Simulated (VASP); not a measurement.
Method: PBEsol GGA, VASP's PBE PAW potentials (set 64) (plane waves; VASP).

VASP ran on this input.

**POSCAR**
```
SrTe
6.6145760
  0.0000000000   0.4999999914   0.4999999914
  0.4999999914   0.0000000000   0.4999999914
  0.4999999914   0.4999999914   0.0000000000
Sr Te
1 1
Cartesian
  0.0000000000   0.0000000000   0.0000000000
  0.4999999914   0.4999999914   0.4999999914
```

INCAR:
```
LASPH = T   ! aspherical one-centre terms
NEDOS = 1001   ! DOS grid
ALGO = Normal   ! blocked Davidson
NELM = 100
NBANDS = 36
GGA = PS   ! PBEsol
PREC = Accurate
SIGMA = 0.01
ENCUT = 400   ! plane-wave cut-off (eV)
LMAXMIX = 4
LWAVE = F
SYSTEM = SrTe
LREAL = F
LOPTICS = T
EDIFF = 1E-7   ! SCF stop (eV)
LCHARG = F
CSHIFT = 0.1
ISMEAR = 0   ! Gaussian
```

File KPOINTS:
```
Automatic mesh
0
Gamma
12 12 12
0 0 0
```

POTCAR, in this order: Sr_sv Te (PBE.64 set). Program: vasp_std.

What VASP printed:

File OSZICAR:
```
       N       E                     dE             d eps       ncg     rms          rms(c)
DAV:   1     0.578759471546E+02    0.57876E+02   -0.49294E+03  5184   0.316E+02
DAV:   2    -0.639011101551E+01   -0.64266E+02   -0.60964E+02  6408   0.949E+01
DAV:   3    -0.887474628293E+01   -0.24846E+01   -0.24528E+01  6684   0.145E+01
DAV:   4    -0.894260881028E+01   -0.67863E-01   -0.67799E-01  6912   0.208E+00
DAV:   5    -0.894287827056E+01   -0.26946E-03   -0.26945E-03  6388   0.137E-01    0.166E+01
DAV:   6    -0.884217892196E+01    0.10070E+00   -0.25858E-02  6276   0.803E-01    0.100E+01
DAV:   7    -0.883496266654E+01    0.72163E-02   -0.61118E-02  6852   0.976E-01    0.649E-01
DAV:   8    -0.883267318117E+01    0.22895E-02   -0.65898E-03  5696   0.257E-01    0.313E-01
DAV:   9    -0.883281924720E+01   -0.14607E-03   -0.35372E-04  6440   0.508E-02    0.140E-01
DAV:  10    -0.883287791863E+01   -0.58671E-04   -0.28920E-05  6072   0.174E-02    0.455E-02
DAV:  11    -0.883288751313E+01   -0.95945E-05   -0.53054E-06  6388   0.748E-03    0.139E-02
DAV:  12    -0.883288822874E+01   -0.71561E-06   -0.12289E-06  6064   0.386E-03    0.111E-02
DAV:  13    -0.883288814123E+01    0.87510E-07   -0.14312E-07  7144   0.989E-04
   1 F= -.88328881E+01 E0= -.88328881E+01  d E =-.527055E-19
 imaginary and real dielectric function
```

File OUTCAR:
```
------------------------ aborting loop because EDIFF is reached ----------------------------------------
  FORCE on cell =-STRESS in cart. coord.  units (eV):
  Direction    XX          YY          ZZ          XY          YZ          ZX
  --------------------------------------------------------------------------------------
  Total       -0.0041437     -0.0041437     -0.0041437      0.0000000      0.0000000      0.0000000
  in kB       -0.0917599     -0.0917599     -0.0917599      0.0000000      0.0000000      0.0000000
  external PRESSURE =      -0.0917599 kB  Pullay stress =       0.0000000 kB
  volume of cell :       72.35
      direct lattice vectors                 reciprocal lattice vectors
     0.000000000  3.307287943  3.307287943    -0.151181273  0.151181273  0.151181273
     3.307287943  0.000000000  3.307287943     0.151181273 -0.151181273  0.151181273
     3.307287943  3.307287943  0.000000000     0.151181273  0.151181273 -0.151181273
 POSITION                                       TOTAL-FORCE (eV/Angst)
 -----------------------------------------------------------------------------------
      0.00000      0.00000      0.00000         0.000000     -0.000000      0.000000
      3.30729      3.30729      3.30729        -0.000000      0.000000     -0.000000
 -----------------------------------------------------------------------------------
    total drift:                                0.000000     -0.000000     -0.000000
  FREE ENERGIE OF THE ION-ELECTRON SYSTEM (eV)
  ---------------------------------------------------
  free  energy   TOTEN  =        -8.8328881412 eV

  energy  without entropy=       -8.8328881412  energy(sigma->0) =       -8.83288814

 plasma frequency squared (from intraband transitions) (eV^2)
  --------------------------------------------------------------------------------------
       0.000      -0.000       0.000
       0.000       0.000      -0.000
       0.000       0.000       0.000

 plasma frequency squared (from interband transitions, int dw w eps(2)(w)) (eV^2)
  --------------------------------------------------------------------------------------
     290.777       0.000      -0.000       0.000       0.000       0.000
      -0.000      -0.000     290.777       0.000      -0.000      -0.000
       0.000      -0.000      -0.000       0.000     290.777       0.000
```
(Selected blocks of OUTCAR.)

The compound is SrTe in the rock salt structure. It was relaxed first.
